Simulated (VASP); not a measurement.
Calculation: PBEsol GGA, VASP's PBE PAW potentials (set 64) (plane waves; VASP).

VASP input:

INCAR:
```
NELM  =  100   ! most electronic steps
LREAL  =  .FALSE.   ! projection in real space or not
ENCUT  =  300   ! plane-wave cut-off (eV)
LWAVE  =  .FALSE.
LCHARG  =  .FALSE.
SYSTEM  =  ZnCl2
PREC  =  Accurate
LASPH  =  .TRUE.   ! aspherical one-centre terms
ALGO  =  Normal
ISIF  =  2
LMAXMIX  =  4   ! l cut-off of mixed one-centre charges
ISMEAR  =  0   ! Gaussian
EDIFF  =  1E-6   ! SCF stop (eV)
GGA  =  PS   ! PBEsol
SIGMA  =  0.01
```

### POSCAR
```
ZnCl2
1.0
  3.6853800000   0.0000000000   0.0000000000
  0.0000000000   3.6853800000   0.0000000000
  0.0000000000   0.0000000000  10.8866900000
Zn Cl
2 4
Cartesian
  0.0000000000   0.0000000000   0.0000000000
  1.8426900000   1.8426900000   5.4433450000
  1.8426900000   0.0000000000   1.3405870066
  1.8426900000   0.0000000000   6.7839320066
  0.0000000000   1.8426900000   4.1027579934
  0.0000000000   1.8426900000   9.5461029934
```

File KPOINTS_OPT:
```
k-points along high-symmetry lines
6
Line-mode
Reciprocal
  0.000000   0.000000   0.000000 ! GAMMA
  0.000000   0.500000   0.000000 ! X

  0.000000   0.500000   0.000000 ! X
  0.500000   0.500000   0.000000 ! M

  0.500000   0.500000   0.000000 ! M
  0.000000   0.000000   0.000000 ! GAMMA

  0.000000   0.000000   0.000000 ! GAMMA
  0.000000   0.000000   0.500000 ! Z

  0.000000   0.000000   0.500000 ! Z
  0.000000   0.500000   0.500000 ! R

  0.000000   0.500000   0.500000 ! R
  0.500000   0.500000   0.500000 ! A

  0.500000   0.500000   0.500000 ! A
  0.000000   0.000000   0.500000 ! Z

  0.000000   0.500000   0.000000 ! X
  0.000000   0.500000   0.500000 ! R

  0.500000   0.500000   0.000000 ! M
  0.500000   0.500000   0.500000 ! A
```

File KPOINTS:
```
Automatic mesh
0
gamma
6 6 2
```

POTCAR, in this order: Zn Cl (PBE.64 set). Program: vasp_std.

Problem. What will the output report for the number of irreducible k-points (NKPTS), largest plane-wave count, number of space-group operations, FFT grid (NGX, NGY, NGZ)?

Solution. 
The number of irreducible k-points (NKPTS) is 20 and the largest plane-wave count is 1768. The number of space-group operations is 16 and the FFT grid (NGX, NGY, NGZ) is 24 × 24 × 64.

The structure comes from a computed database's ZnCl2 entry (P4_2/nmc); how it stands against other phases isn't given here. The cell was not relaxed at this level.
